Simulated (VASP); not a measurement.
OSZICAR of a VASP run on BaS2 (space group C2/c):

**OSZICAR**
```
       N       E                     dE             d eps       ncg     rms          rms(c)
DAV:   1     0.210488004839E+03    0.21049E+03   -0.17295E+04  1248   0.122E+03
DAV:   2    -0.828292063849E+02   -0.29332E+03   -0.28860E+03  1908   0.252E+02
DAV:   3    -0.104837524635E+03   -0.22008E+02   -0.21691E+02  1628   0.741E+01
DAV:   4    -0.105412325086E+03   -0.57480E+00   -0.57404E+00  2000   0.115E+01
DAV:   5    -0.105419583814E+03   -0.72587E-02   -0.72540E-02  1664   0.122E+00    0.139E+01
DAV:   6    -0.100262015442E+03    0.51576E+01   -0.28532E+00  1564   0.852E+00    0.104E+01
DAV:   7    -0.895838102987E+02    0.10678E+02   -0.38620E+00  1476   0.115E+01    0.220E+00
DAV:   8    -0.941677079306E+02   -0.45839E+01   -0.20683E+00  1392   0.100E+01    0.742E-01
DAV:   9    -0.946490134570E+02   -0.48131E+00   -0.22451E-01  1790   0.286E+00    0.853E-01
DAV:  10    -0.946880345063E+02   -0.39021E-01   -0.14147E-01  1292   0.330E+00    0.507E-01
DAV:  11    -0.947504702987E+02   -0.62436E-01   -0.56528E-02  1464   0.184E+00    0.297E-01
DAV:  12    -0.946948280839E+02    0.55642E-01   -0.26271E-02  1292   0.122E+00    0.108E-01
DAV:  13    -0.947593179229E+02   -0.64490E-01   -0.13989E-02  1292   0.971E-01    0.951E-02
DAV:  14    -0.947661415809E+02   -0.68237E-02   -0.14232E-03  1616   0.327E-01    0.702E-02
DAV:  15    -0.947706540976E+02   -0.45125E-02   -0.16568E-03  1338   0.342E-01    0.197E-02
DAV:  16    -0.947711201890E+02   -0.46609E-03   -0.20055E-04  1564   0.114E-01    0.273E-02
DAV:  17    -0.947712994291E+02   -0.17924E-03   -0.11635E-04  1376   0.814E-02    0.902E-03
DAV:  18    -0.947713205211E+02   -0.21092E-04   -0.18128E-05  1392   0.345E-02    0.312E-03
DAV:  19    -0.947713314260E+02   -0.10905E-04   -0.15425E-05  1314   0.325E-02    0.367E-03
DAV:  20    -0.947713336198E+02   -0.21939E-05   -0.28806E-06  1214   0.137E-02    0.215E-03
DAV:  21    -0.947713345553E+02   -0.93543E-06   -0.73023E-07   876   0.656E-03
   1 F= -.94771335E+02 E0= -.94771335E+02  d E =-.947713E+02
```

### Question
Which electronic solver shows in the log?

### Answer
It is blocked Davidson (ALGO = Normal, or the opening steps of other solvers). The INCAR had ALGO = Normal.

### Question
Can the final energy be trusted as converged?

### Answer
The run converged. It stopped with EDIFF = 1E-6, NELM = 100, NSW = 60 and EDIFFG = -0.02 after 1 ionic step (r2SCAN meta-GGA, plane waves, VASP's PBE PAW potentials (set 64)).

The structure comes from a computed database's BaS2 entry (C2/c); how it stands against other phases isn't given here. It was relaxed first. The start is the result of an earlier pass.
